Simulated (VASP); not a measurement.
**A VASP study of MnS (Alabandite) (PBEsol + D3(BJ) + U): structure first, properties next**

Aim: relax MnS (Alabandite), then compute properties on the relaxed cell. The steps: magnetic order: ferromagnetic, magnetic order: antiferromagnetic, q = (0, 0, 1/2), magnetic order: antiferromagnetic, q = (1/2, 1/2, 0), the orders side by side, relaxing cell and atoms (PBEsol + D3(BJ) + U), second relaxation, density, ELF and potential (PBEsol + D3(BJ) + U), band structure (PBEsol + D3(BJ) + U), density of states (PBEsol + D3(BJ) + U), core-level energies (PBEsol + D3(BJ) + U), volume scan with PBEsol + D3(BJ) + U, fit for PBEsol + D3(BJ) + U, zone-centre phonons (PBEsol + D3(BJ) + U) and total energy, forces and stress (PBEsol + D3(BJ) + U), changed input. The start is a cell from a database of measured crystal structures.

Calculated with VASP 6.6.1; PBEsol with D3(BJ), DFT+U (Mn d 3 eV), spin-polarised from a ferromagnetic start (one magnetic atom a cell); plane waves and PAW (Mn_pv, S), in the first sound run; inputs show where later runs differ.

Report form: the programs' logs are mostly left out.

## (1) Set-up

The structure is cubic, space group Fm-3m (No. 225). The conventional cell has a = 5.224 Å, b = 5.224 Å, c = 5.224 Å, α = 90.00°, β = 90.00°, γ = 90.00°. Mn has 6 S at 2.61 Å nearest. Nearest to S lie 6 Mn at 2.61 Å. Farther neighbours and most contacts between anions are not listed.

As a file:

```
Mn S
1.0
     0.00000    2.61180    2.61180
     2.61180    0.00000    2.61180
     2.61180    2.61180    0.00000
Mn S
1 1
Direct
  0.00000 0.00000 0.00000
  0.50000 0.50000 0.50000
```

## (2) Magnetic order: ferromagnetic

The properties of a magnet depend on its order, so a few collinear patterns are compared first on the cell as listed, beginning with all moments parallel. PBEsol restores the gradient expansion of exchange and is tuned for the cells of solids. A dispersion term adds the long-range attraction that semilocal functionals lack. D3 with Becke-Johnson damping keeps a finite attraction at short range. A Hubbard U penalises fractional filling of the localised shell, which semilocal functionals favour.

INCAR

```
SYSTEM = MnS
PREC = Accurate
ENCUT = 400
EDIFF = 1E-06
NELM = 100
ISMEAR = 0
SIGMA = 0.05
LREAL = .FALSE.
ALGO = Normal
GGA = PS
IVDW = 12
NBANDS = 19
ISPIN = 2
MAGMOM = 4 0
LDAU = .TRUE.
LDAUTYPE = 2
LDAUL = 2 -1
LDAUU = 3 0
LDAUJ = 0 0
LDAUPRINT = 1
LASPH = .TRUE.
LMAXMIX = 4
LORBIT = 11
LWAVE = .FALSE.
LCHARG = .FALSE.
KPAR = 4
ISIF = 2
```

POSCAR

```
MnS
1.0
    0.0000000000      2.6118000000      2.6118000000
    2.6118000000      0.0000000000      2.6118000000
    2.6118000000      2.6118000000      0.0000000000
Mn S
1 1
Direct
    0.0000000000      0.0000000000      0.0000000000
    0.5000000000      0.5000000000      0.5000000000
```

KPOINTS

```
Automatic mesh
0
Gamma
7 7 7
0 0 0
```

Potentials, in the order of the species: Mn_pv and S (PBE family, release 64).

Run with:

```console
$ mpirun -np 4 vasp_std
```

Wall time 7 s (4 MPI ranks of Intel Xeon Platinum 8259CL at 2.50GHz (Skylake/Cascade Lake), shared host); peak memory 0.61 GiB.

The gap is read on the k-mesh alone, so it is an upper bound where the band edges lie off the mesh. Direct gaps are counted within one spin. The valence top and the conduction bottom belong to opposite spins. The PAW data sets were made with PBE, which is usual practice but a small mismatch for other functionals. At this level the cell is under a tension of 4.8 GPa, so at these settings it is away from equilibrium.

Numbers from this step:

* SCF cycles: 15
* electrons: 19
* bands: 19
* irreducible k-points: 20
* symmetry operations: 48
* free energy (TOTEN): -14.64 eV
* Fermi energy: 6.437 eV
* pressure: -4.814 GPa
* moment of the cell, from the last line of the log: 5 μB
* metallic: no
* valence top at k: -0.2857, 0.1429, 0
* conduction bottom at k: 0.4286, 0.4286, 0
* least direct gap on the k-mesh, within one spin: 2.891 eV
* gap on the k-mesh: 0.2685 eV

Spin moment in the PAW sphere by atom:

```csv
atom,spin moment in the PAW sphere (μB)
Mn1,4.55
S2,0.10
```

The run ends ferromagnetic with a largest moment of 4.55 μB, and the mesh shows a gap of 0.27 eV.

## (3) Magnetic order: antiferromagnetic, q = (0, 0, 1/2)

This step: PBEsol with D3(BJ), DFT+U (Mn d 3 eV), spin-polarised from an antiferromagnetic start; plane waves and PAW (Mn_pv, S) (VASP 6.6.1).

System of this step: MnS (Alabandite). Symmetry: Fm-3m, No. 225, cubic system. The conventional cell has a = 5.224 Å, b = 5.224 Å, c = 5.224 Å, α = 90.00°, β = 90.00°, γ = 90.00°. Nearest to Mn lie 6 S at 2.61 Å. S has 6 Mn at 2.61 Å nearest. Farther neighbours and most contacts between anions are not listed.

Next, a pattern with opposite moments, which needs a doubled cell; q is given in the reciprocal vectors of the primitive cell.

Changes to INCAR since step 2:

```diff
@@ -11,5 +11,5 @@
 IVDW = 12
-NBANDS = 19
+NBANDS = 27
 ISPIN = 2
-MAGMOM = 4 0
+MAGMOM = 4 -4 0 0
 LDAU = .TRUE.
```

POSCAR

```
MnS
1.0
    0.0000000000      2.6118000000      2.6118000000
    2.6118000000      0.0000000000      2.6118000000
    5.2236000000      5.2236000000      0.0000000000
Mn S
2 2
Direct
    0.0000000000      0.0000000000      0.0000000000
    0.0000000000      0.0000000000      0.5000000000
    0.5000000000      0.5000000000      0.2500000000
    0.5000000000      0.5000000000      0.7500000000
```

KPOINTS is that of step 2.

Run with:

```console
$ mpirun -np 4 vasp_std
```

Run time: 29 s. Hardware: 4 MPI ranks; peak memory 0.98 GiB.

At this level the cell is under a tension of 6.7 GPa, so at these settings it is away from equilibrium.

Numbers from this step:

| Property | Result |
| --- | --- |
| electrons | 38 |
| bands | 27 |
| irreducible k-points | 44 |
| symmetry operations | 12 |
| free energy (TOTEN) | -29.43 eV |
| Fermi energy | 5.894 eV |
| pressure | -6.729 GPa |
| valence top at k | 0, 0, 0.4286 |
| least direct gap at k | 0, 0, 0.4286 |
| gap on the k-mesh | 1.996 eV |
| least direct gap on the k-mesh | 2.502 eV |

Spin moment in the PAW sphere by atom:

```csv
atom,spin moment in the PAW sphere (μB)
Mn1,4.45
Mn2,-4.45
S3,0.00
S4,0.00
```

The energy lies -35.2 meV an atom from the first pattern. The run ends antiferromagnetic with a largest moment of 4.45 μB, and the mesh shows a gap of 2.00 eV.

## (4) Magnetic order: antiferromagnetic, q = (1/2, 1/2, 0)

INCAR is that of step 3.

POSCAR

```
MnS
1.0
    2.6118000000      2.6118000000      0.0000000000
   -2.6118000000      2.6118000000      0.0000000000
    0.0000000000      0.0000000000      5.2236000000
Mn S
2 2
Direct
    0.0000000000      0.0000000000      0.0000000000
    0.5000000000      0.5000000000      0.5000000000
    0.0000000000      0.0000000000      0.5000000000
    0.5000000000      0.5000000000      0.0000000000
```

KPOINTS

```
Automatic mesh
0
Gamma
6 6 5
0 0 0
```

Run with:

```console
$ mpirun -np 4 vasp_std
```

The job ended after 19 s (4 MPI ranks; peak memory 0.82 GiB).

At this level the cell is under a tension of 5.6 GPa, so at these settings it is away from equilibrium.

Numbers from this step:

```yaml
irreducible_k_points: 30
symmetry_operations: 16
free_energy_toten: -29.33 eV
fermi_energy: 6.434 eV
pressure: -5.585 GPa
valence_top_at_k: 0.5, 0, 0
conduction_bottom_at_k: 0, 0, 0
least_direct_gap_at_k: 0, 0, 0
gap_on_the_k_mesh: 0.8837 eV
least_direct_gap_on_the_k_mesh: 2.213 eV
```

Spin moment in the PAW sphere by atom:

```csv
atom,spin moment in the PAW sphere (μB)
Mn1,4.52
Mn2,-4.52
S3,-0.03
S4,0.03
```

The energy lies -11.6 meV an atom from the first pattern. The run ends antiferromagnetic with a largest moment of 4.52 μB, and the mesh shows a gap of 0.88 eV.

## (5) The orders side by side

This step: collinear orders at PBEsol, DFT+U (Mn d 3 eV); plane waves and PAW (VASP 6.6.1).

This step runs nothing: it gathers the runs above.

Patterns, by row:

```csv
start,atoms,energy less that of the first (meV/atom),largest site moment (μB),end state
ferromagnetic,2,0,4.55,ferromagnetic
"antiferromagnetic, q = (0, 0, 1/2)",4,-35.2,4.45,antiferromagnetic
"antiferromagnetic, q = (1/2, 1/2, 0)",4,-11.6,4.52,antiferromagnetic
```

The session goes on in the lowest magnetic state found: antiferromagnetic, q = (0, 0, 1/2). The next one lies 23.6 meV an atom higher.

## (6) Relaxing cell and atoms (PBEsol + D3(BJ) + U)

This step: PBEsol with D3(BJ), DFT+U (Mn d 3 eV), spin-polarised from an antiferromagnetic start; plane waves and PAW (Mn_pv, S) (VASP 6.6.1).

The start need not lie at this functional's minimum. ISIF = 3 frees volume, shape and positions, and EDIFFG sets the threshold on forces and stress at which the search stops.

Changes to INCAR since step 4:

```diff
@@ -13,3 +13,3 @@
 ISPIN = 2
-MAGMOM = 4 -4 0 0
+MAGMOM = 4.45 -4.45 0 0
 LDAU = .TRUE.
@@ -26,2 +26,5 @@
 KPAR = 4
-ISIF = 2
+IBRION = 2
+NSW = 60
+ISIF = 3
+EDIFFG = -0.01
```

POSCAR

```
MnS
1.0
    0.0000000000      2.6118000000      2.6118000000
    2.6118000000      0.0000000000      2.6118000000
    5.2236000000      5.2236000000      0.0000000000
Mn S
2 2
Direct
    0.0000000000      0.0000000000      0.0000000000
    0.0000000000      0.0000000000      0.5000000000
    0.5000000000      0.5000000000      0.2500000000
    0.5000000000      0.5000000000      0.7500000000
```

KPOINTS

```
Automatic mesh
0
Gamma
9 9 9
0 0 0
```

Run with:

```console
$ mpirun -np 4 vasp_std
```

Elapsed: 4.5 min, on 4 MPI ranks; peak memory 1.3 GiB.

The magnetic order is the lowest of the few collinear ones that converged above; longer or canted patterns were not tried. The cell is doubled for it, so bands and modes from the zone boundary of the chemical cell fold onto Γ and the labels are those of the larger cell. After so large a change of volume the plane waves of the start cell no longer fit, so the final stress carries a basis-set error. The run keeps the 12 symmetry operations of its start, so it cannot find a distortion of lower symmetry.

The steps of the relaxation:

```csv
step,energy less that of the first step (eV),largest force (eV/Å),pressure (GPa),volume (Å³)
1,0.0000,0.0000,-6.74,71.27
2,-0.1197,0.0000,2.55,63.81
3,-0.1321,0.0000,0.02,65.43
4,-0.1321,0.0000,-0.11,65.54
5,-0.1324,0.0000,-0.15,65.54
6,-0.1325,0.0000,-0.16,65.54
7,-0.1325,0.0000,0.12,65.35
8,-0.1326,0.0000,0.03,65.44
```

```csv
cell as run,before,after,change
a (Å),3.694,3.601,-2.5 %
b (Å),3.694,3.601,-2.5 %
c (Å),7.387,7.159,-3.1 %
α (°),60.00,59.80,-0.3 %
β (°),60.00,59.80,-0.3 %
volume (Å³/atom),17.82,16.36,-8.2 %
```

The relaxed structure:

```
Mn S
1.0
     0.00000    2.54628    2.54628
     2.54628    0.00000    2.54628
     5.06193    5.06193    0.03063
Mn S
2 2
Direct
  0.00000 0.00000 0.00000
  0.00000 0.00000 0.50000
  0.50000 0.50000 0.25000
  0.50000 0.50000 0.75000
```

Numbers from this step:

* irreducible k-points: 85
* symmetry operations: 12
* free energy (TOTEN): -29.56 eV
* Fermi energy: 6.995 eV
* pressure: 0.02510 GPa
* valence top at k: 0, 0, 0.4444
* conduction bottom at k: 0.4444, 0.4444, 0
* least direct gap at k: 0.4444, 0, 0
* SCF cycles over all ionic steps: 69
* gap on the k-mesh: 1.718 eV
* least direct gap on the k-mesh: 2.260 eV

Spin moment in the PAW sphere by atom:

```csv
atom,spin moment in the PAW sphere (μB)
Mn1,4.38
Mn2,-4.38
S3,0.00
S4,0.00
```

It ends with forces that vanish by symmetry and a pressure of 0.03 GPa.

## (7) Second relaxation

The basis stayed that of the start cell while the cell moved. A rerun from the cell reached resets it; the error of the finite cutoff stays.

INCAR is that of step 6.

POSCAR

```
MnS
1.0
    0.0000000000      2.5462760484      2.5462760484
    2.5462760484      0.0000000000      2.5462760484
    5.0619267650      5.0619267650      0.0306253317
Mn S
2 2
Direct
    0.0000000000      0.0000000000      0.0000000000
    0.0000000000      0.0000000000      0.5000000000
    0.5000000000      0.5000000000      0.2500000000
    0.5000000000      0.5000000000      0.7500000000
```

KPOINTS is that of step 6.

Run with:

```console
$ mpirun -np 4 vasp_std
```

Wall time 59 s (4 MPI ranks); peak memory 1.1 GiB; 2.9 min of CPU time.

Little changed from the start: no atom moved by 0.005 Å and no cell edge by 0.1 %.

This step gave:

```yaml
free_energy_toten: -29.54 eV
fermi_energy: 7.001 eV
pressure: -0.09014 GPa
scf_cycles_over_all_ionic_steps: 15
```

It ends with forces that vanish by symmetry and a pressure of -0.09 GPa. The volume moved by under 0.01 %: the run met its threshold at the first step.

## (8) Density, ELF and potential (PBEsol + D3(BJ) + U)

The relaxed cell gets a fresh self-consistent run, on a basis set for its own volume, to fix the density and to check the remaining stress.

Changes to INCAR since step 7:

```diff
@@ -24,7 +24,5 @@
 LWAVE = .FALSE.
-LCHARG = .FALSE.
-KPAR = 4
-IBRION = 2
-NSW = 60
-ISIF = 3
-EDIFFG = -0.01
+LCHARG = .TRUE.
+ISIF = 2
+LELF = .TRUE.
+LVHAR = .TRUE.
```

POSCAR is that of step 7.

KPOINTS is that of step 7.

Run with:

```console
$ mpirun -np 4 vasp_std
```

Run time: 62 s. Hardware: 4 MPI ranks; peak memory 0.71 GiB.

With spin, VASP writes an ELF for each channel.

This step gave:

| Item | Value |
| --- | --- |
| bands | 28 |
| Fermi energy | 7.167 eV |
| pressure | -0.08783 GPa |

Valence electrons inside each PAW sphere by angular momentum. Sphere charges, by row:

```csv
atom,s (e),p (e),d (e),tot (e)
Mn1,0.232,6.196,4.946,11.37
Mn2,0.232,6.196,4.946,11.37
S3,1.316,2.449,0,3.765
S4,1.316,2.449,0,3.765
```

Spin density in the ac plane at fractional y = 0.000, with atoms of Mn within 0.2 Å of it.

Ten even steps from '0' (-6.6 e/Å³) to '9' (6.6 e/Å³), each cell a mean:
```
98755555555557
67655555455555
55555555445555
55555555545555
55555555544455
55555555444444
44555544444444
44445544444444
44444544444444
44444454444433
13444454444421
01344444444420
01244444444442
32344444544444
44444444554444
44444444454444
44444444455544
44444444555555
55444455555555
55554455555555
55555455555555
55555545555566
86555545555578
98655555555579
```
Columns run along a (3.6 Å), rows up along c (7.2 Å). Atoms in or near the plane, at fractional coordinates: Mn at (0.00, 0.00), Mn at (0.00, 0.50).

Electrostatic potential energy in the ac plane at fractional y = 0.000, with atoms of Mn within 0.2 Å of it. With pseudopotentials it is smooth inside the atoms' cores, unlike the true potential.

Ten even steps from '_' (-51 eV) to '@' (2 eV), each cell a mean:
```
____..==##@@@@@@@@@@@@**--__
......==**@@@@@@@@@@@@%%**--
++====++##@@@@@@@@@@@@@@@@##
%%%%##%%%%@@@@@@@@@@@@@@@@@@
@@@@@@@@@@@@@@@@@@@@@@@@@@@@
@@@@@@@@@@@@@@@@@@@@@@@@@@@@
@@@@@@@@@@@@@@@@@@@@@@@@@@@@
@@@@@@@@@@@@@@@@@@@@@@%%%%@@
##%%@@@@@@@@@@@@@@%%##++++++
--++%%@@@@@@@@@@@@%%**--::::
__..==%%@@@@@@@@@@%%**::____
____::++%%@@@@@@@@@@##--..__
____..==##@@@@@@@@@@@@**--__
......==**@@@@@@@@@@@@%%**--
++====++##@@@@@@@@@@@@@@@@##
%%%%##%%%%@@@@@@@@@@@@@@@@@@
@@@@@@@@@@@@@@@@@@@@@@@@@@@@
@@@@@@@@@@@@@@@@@@@@@@@@@@@@
@@@@@@@@@@@@@@@@@@@@@@@@@@@@
@@@@@@@@@@@@@@@@@@@@@@%%%%@@
##%%@@@@@@@@@@@@@@%%##++++++
--++%%@@@@@@@@@@@@%%**--::::
__..==%%@@@@@@@@@@%%**::____
____::++%%@@@@@@@@@@##--..__
```
Columns run along a (3.6 Å; values clipped at the 3rd and 97th percentile), rows up along c (7.2 Å). Atoms in or near the plane, at fractional coordinates: Mn at (0.00, 0.00), Mn at (0.00, 0.50).

Valence density in the ac plane at fractional y = 0.000, with atoms of Mn within 0.2 Å of it. It is the smooth field of the valence electrons, not physical close to the nuclei.

Values in e/Å³, 24 rows by 14 columns, each cell a mean:
```
14 12  7  2  0  0  0  0  0  0  0  1  3  8
 6  7  5  2  0  0  0  0  0  0  0  0  1  3
 1  1  1  1  0  0  0  0  0  0  0  0  0  0
 0  0  0  0  0  0  0  0  0  0  0  0  0  0
 0  0  0  0  0  0  0  0  0  0  0  0  0  0
 0  0  0  0  0  0  0  0  0  0  0  0  0  0
 0  0  0  0  0  0  0  0  0  0  0  0  0  0
 0  0  0  0  0  0  0  0  0  0  0  0  0  0
 0  0  0  0  0  0  0  0  0  0  0  1  1  1
 2  1  0  0  0  0  0  0  0  0  1  2  4  4
10  6  2  0  0  0  0  0  0  0  1  3  8 12
16 11  5  1  0  0  0  0  0  0  0  2  8 14
14 12  7  2  0  0  0  0  0  0  0  1  3  8
 6  7  5  2  0  0  0  0  0  0  0  0  1  3
 1  1  1  1  0  0  0  0  0  0  0  0  0  0
 0  0  0  0  0  0  0  0  0  0  0  0  0  0
 0  0  0  0  0  0  0  0  0  0  0  0  0  0
 0  0  0  0  0  0  0  0  0  0  0  0  0  0
 0  0  0  0  0  0  0  0  0  0  0  0  0  0
 0  0  0  0  0  0  0  0  0  0  0  0  0  0
 0  0  0  0  0  0  0  0  0  0  0  1  1  1
 2  1  0  0  0  0  0  0  0  0  1  2  4  4
10  6  2  0  0  0  0  0  0  0  1  3  8 12
16 11  5  1  0  0  0  0  0  0  0  2  8 14
```
Columns run along a (3.6 Å), rows up along c (7.2 Å). Atoms in or near the plane, at fractional coordinates: Mn at (0.00, 0.00), Mn at (0.00, 0.50).

In this run the pressure is -0.09 GPa, small enough to go on.

## (9) Band structure (PBEsol + D3(BJ) + U)

Levels along the symmetry lines show where the bands peak and cross; KPOINTS_OPT computes them in the converged potential.

Changes to INCAR since step 8:

```diff
@@ -11,5 +11,5 @@
 IVDW = 12
-NBANDS = 27
+NBANDS = 35
 ISPIN = 2
-MAGMOM = 4.45 -4.45 0 0
+MAGMOM = 4.38 -4.38 0 0
 LDAU = .TRUE.
@@ -24,5 +24,3 @@
 LWAVE = .FALSE.
-LCHARG = .TRUE.
-ISIF = 2
-LELF = .TRUE.
-LVHAR = .TRUE.
+LCHARG = .FALSE.
+KPAR = 4
```

POSCAR is that of step 8.

KPOINTS is that of step 8.

KPOINTS_OPT

```
Line mode
16
Line-mode
Reciprocal
  0.00000000   0.00000000   0.00000000 GAMMA
  0.00000000   0.50000000   0.50000000 L

  0.00000000   0.50000000   0.50000000 L
 -0.37576201   0.31211899   0.12423799 B1

 -0.31211899   0.31211899   0.50000000 B
  0.00000000   0.00000000   0.50000000 Z

  0.00000000   0.00000000   0.50000000 Z
  0.00000000   0.00000000   0.00000000 GAMMA

  0.00000000   0.00000000   0.00000000 GAMMA
 -0.34394050   0.34394050   0.00000000 X

 -0.34394050   0.31211899   0.31211899 Q
 -0.50000000   0.00000000   0.00000000 F

 -0.50000000   0.00000000   0.00000000 F
 -0.46817849   0.00000000   0.18788101 P1

 -0.46817849   0.00000000   0.18788101 P1
  0.00000000   0.00000000   0.50000000 Z

  0.00000000   0.50000000   0.50000000 L
  0.00000000   0.46817849   0.81211899 P
```

Run with:

```console
$ mpirun -np 4 vasp_std
```

Wall time 2.4 min (4 MPI ranks); peak memory 1.8 GiB.

Numbers from this step:

```yaml
scf_cycles: 16
bands: 35
fermi_energy: 7.165 eV
pressure: -0.1092 GPa
least_gap_on_mesh_and_path: 1.672 eV
least_direct_gap_on_mesh_and_path: 2.229 eV
valence_top_at_k: 0, 0, 0.5
conduction_bottom_at_k: -0.5, 0, 0
least_direct_gap_at_k: -0.5, 0, 0
```

Both spin channels agree. The electronic bands at the labelled points (eV, zero at the valence-band top; v1 is the highest filled band, c1 the lowest empty one):

```csv
point,v4,v3,v2,v1,c1,c2,c3,c4
Γ,-1.17,-1.06,-1.06,-0.97,2.53,2.53,2.64,3.39
0.53 of the way,-2.51,-2.02,-0.90,-0.84,2.08,2.80,3.11,3.34
L,-2.94,-2.83,-1.19,-0.84,1.76,3.09,3.35,3.55
0.53 of the way,-3.04,-2.62,-1.60,-1.11,2.52,2.58,3.16,3.30
B1,-2.89,-2.86,-1.38,-1.01,2.47,2.69,3.19,3.25
jump to B,-2.89,-2.86,-1.38,-1.01,2.47,2.69,3.19,3.25
0.47 of the way,-2.60,-2.11,-1.51,-0.82,2.36,2.49,3.27,3.38
Z,-2.12,-2.12,0.00,0.00,2.25,2.41,2.41,3.44
0.47 of the way,-1.86,-1.86,-0.32,-0.32,2.39,2.47,2.47,3.61
Γ,-1.17,-1.06,-1.06,-0.97,2.53,2.53,2.64,3.39
0.53 of the way,-2.92,-1.93,-1.81,-0.44,2.30,2.75,2.78,3.36
X,-2.98,-2.76,-1.43,-1.03,2.42,2.80,3.13,3.25
jump to Q,-2.98,-2.76,-1.43,-1.03,2.42,2.80,3.13,3.25
0.53 of the way,-2.98,-2.76,-1.10,-0.74,1.88,3.01,3.06,3.32
F,-2.85,-2.77,-0.95,-0.56,1.67,2.24,3.34,3.46
0.47 of the way,-2.84,-2.75,-0.96,-0.62,1.69,2.30,3.34,3.43
P1,-2.80,-2.70,-0.96,-0.80,1.73,2.54,3.33,3.38
0.53 of the way,-2.16,-2.07,-1.28,-0.78,2.12,2.76,2.99,3.18
Z,-2.12,-2.12,0.00,0.00,2.25,2.41,2.41,3.44
jump to L,-2.94,-2.83,-1.19,-0.84,1.76,3.09,3.35,3.55
0.53 of the way,-2.85,-2.82,-1.06,-0.90,1.76,3.19,3.23,3.52
P,-2.80,-2.70,-0.96,-0.80,1.73,2.54,3.33,3.38
```

Of the projections kept (Mn, S), the largest for each band there; the rest of the weight can lie on other orbitals:

```csv
point,v4,v3,v2,v1,c1,c2,c3,c4
Γ,Mn 0.61,S 0.95,S 0.95,S 0.95,Mn 1.00,Mn 1.00,Mn 0.98,S 0.57
L,Mn 0.91,S 0.76,Mn 0.69,Mn 0.50,Mn 0.94,Mn 0.98,Mn 0.99,Mn 0.97
B1,Mn 0.82,Mn 0.81,Mn 0.65,Mn 0.59,Mn 0.99,Mn 0.98,Mn 0.94,Mn 0.97
B,Mn 0.82,Mn 0.81,Mn 0.65,Mn 0.59,Mn 0.99,Mn 0.98,Mn 0.94,Mn 0.97
Z,S 0.73,S 0.73,S 0.64,S 0.64,Mn 0.91,Mn 1.00,Mn 1.00,Mn 0.85
Γ,Mn 0.61,S 0.95,S 0.95,S 0.95,Mn 1.00,Mn 1.00,Mn 0.98,S 0.57
```

The path lowers the gap by 0.05 eV against the mesh alone, so a band edge lies off the mesh.

On this path the gap is indirect, 1.67 eV, with the valence top at Z and the conduction bottom at F. The least direct gap is 2.23 eV.

(Continued in part 2 of 2.)

[Lines on the potential files, build, host, timing and source positions are cut from VASP's logs without a mark.]

[Logs are printed without paths, hosts, clocks, repeated set-up lines and the standing remarks that a program may print on its own settings, such as how far it seeks lower states.]

[Hosts, paths, dates, database ids (printed as entryN), source tags and the programs' standing remarks are cut or masked in the printed files.]

[A measured line is paired with the nearest computed mode of its activity, which favours agreement.]

[In band tables of VASP the shares of atoms and orbitals are scaled to a sum of 1 inside the atoms' spheres.]
